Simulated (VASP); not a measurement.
VASP runs on Au$_{2}$S (space group Pn-3m) share one base input (PBEsol GGA, plane waves, VASP's PBE PAW potentials (set 64)) and change the settings named in each case.

### KPOINTS
```
Automatic mesh
0
Gamma
3 3 3
0 0 0
```

### POSCAR
```
Au2S
1
    5.3103700000     0.0000000000     0.0000000000
    0.0000000000     5.3103700000     0.0000000000
    0.0000000000     0.0000000000     5.3103700000
S Au
2 4
Direct
  0.0000000000   0.0000000000   0.0000000000
  0.5000000000   0.5000000000   0.5000000000
  0.2500000000   0.2500000000   0.7500000000
  0.2500000000   0.7500000000   0.2500000000
  0.7500000000   0.7500000000   0.7500000000
  0.7500000000   0.2500000000   0.2500000000
```

### INCAR
```
# general
SYSTEM  = Au2S
PREC    = Accurate
ENCUT   = 300
LREAL   = .FALSE.
LASPH   = .TRUE.

# electronic loop
EDIFF   = 1E-6
NELM    = 100
ALGO    = Normal
LMAXMIX = 6

# smearing
ISMEAR  = 0
SIGMA   = 0.01

# functional
GGA     = PS

# ions
ISIF    = 2

# output
LWAVE   = .FALSE.
LCHARG  = .FALSE.
```

POTCAR, in this order: S Au (PBE.64 set). Program: vasp_std.

| change | E(σ→0) (eV/atom) | pressure (GPa) |
|---|---|---|
| base run | -4.0602 | -3.51 |
| GGA removed, POTCAR S Au (LDA.64 set) | -4.4354 | ___ |
| GGA_COMPAT = .FALSE., LNONCOLLINEAR = .TRUE., LSORBIT = .TRUE., MAGMOM = 0.0 0.0 0.0 0.0 0.0 0.0 0.0 0.0 0.0 0.0 0.0 0.0 0.0 0.0 0.0 0.0 0.0 0.0, program vasp_ncl | -4.2245 | ___ |
| KPOINTS 6×6×6 Γ-centred mesh | -4.0619 | -3.59 |

What belongs in the gaps?

- GGA_COMPAT = .FALSE., LNONCOLLINEAR = .TRUE., LSORBIT = .TRUE., MAGMOM = 0.0 0.0 0.0 0.0 0.0 0.0 0.0 0.0 0.0 0.0 0.0 0.0 0.0 0.0 0.0 0.0 0.0 0.0, program vasp_ncl, pressure (GPa): -3.91
- GGA removed, POTCAR S Au (LDA.64 set), pressure (GPa): -5.62

Energies of different potentials or functionals have different zeros.  Unless said otherwise, spin-orbit coupling is left out, though it shifts the bands of the heavy elements here. At 300 eV the pressure can carry a Pulay error.

Left out are runs that ran out of time, are held back, or changed the cell or the kind of run, fixed moments of cells without a moment, rows past the twelfth, gaps on odd meshes, pressures of charged cells and columns that move by less than the noise.

The structure comes from a computed database's Au2S entry (Pn-3m); how it stands against other phases isn't given here. The cell was not relaxed at this level, its lattice was scaled by up to 2.5 %.
